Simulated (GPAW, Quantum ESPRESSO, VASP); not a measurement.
Code comparison for ScF₃ (R-3c, 8 atoms in the cell)

Self-consistent single point.

```
CELL_PARAMETERS angstrom
      2.85141     1.64626     4.65336
     -2.85141     1.64626     4.65336
      0.00000    -3.29252     4.65336
ATOMIC_POSITIONS crystal
  Sc 0.50000 0.50000 0.50000
  Sc 0.00000 0.00000 0.00000
  F  0.72658 0.25000 0.77342
  F  0.27342 0.75000 0.22658
  F  0.77342 0.72658 0.25000
  F  0.22658 0.27342 0.75000
  F  0.25000 0.77342 0.72658
  F  0.75000 0.22658 0.27342
```

Shared settings, as Quantum ESPRESSO writes them: occupations = fixed; K_POINTS = automatic 2 2 2 0 0 0. Potentials and cutoffs stand in the table.

| code | model | pressure (GPa) | largest force (eV/Å) | gap on the mesh (eV) | cutoff |
|---|---|---|---|---|---|
| GPAW | PBEsol, GPAW PAW datasets PBEsol (made by gpaw-setup) | – | 0.020 | 6.180 | 950 eV |
| VASP | PBEsol, VASP's PBE PAW potentials (set 64) | -9.24 | 0.016 | – | 400 eV |
| Quantum ESPRESSO | PBEsol, PseudoDojo standard norm-conserving (PBESOL) pseudopotentials | -1.57 | 0.026 | 6.223 | 85 Ry |

A dash marks a value that a program does not give, or that is left out as unsure.

No gap is tabulated for VASP: it is not read from that output, or partly filled or unconverged empty levels leave it unsure.

Gaps are read on the mesh.

The spread over the programs that give each value: pressure within 7.67 GPa; largest force within 0.010 eV/Å; gap on the mesh within 0.043 eV.

The pressure of GPAW is left out: its cutoff lies under the one at which its stress was checked.

On the base mesh (5 5 5 0 0 0) the same programs gave: Quantum ESPRESSO pressure -1.61 GPa, gap on the mesh 6.231 eV; GPAW gap on the mesh 6.187 eV; VASP pressure -9.21 GPa.

VASP's run is marked for a possible Pulay error in its stress at this cutoff; no cutoff test was made.

VASP ran the fixed occupations as a Gaussian smearing of 0.01 eV.

The starting cell comes from a database of computed structures (which also holds hypothetical and non-ambient phases and stackings), without a prior relaxation at this level.

Left out of this page: the unnamed code and SIESTA (not drawn, or without a comparable value); CP2K (on another mesh); Elk (unsound by tests on forces, stress, charge or solver warnings).
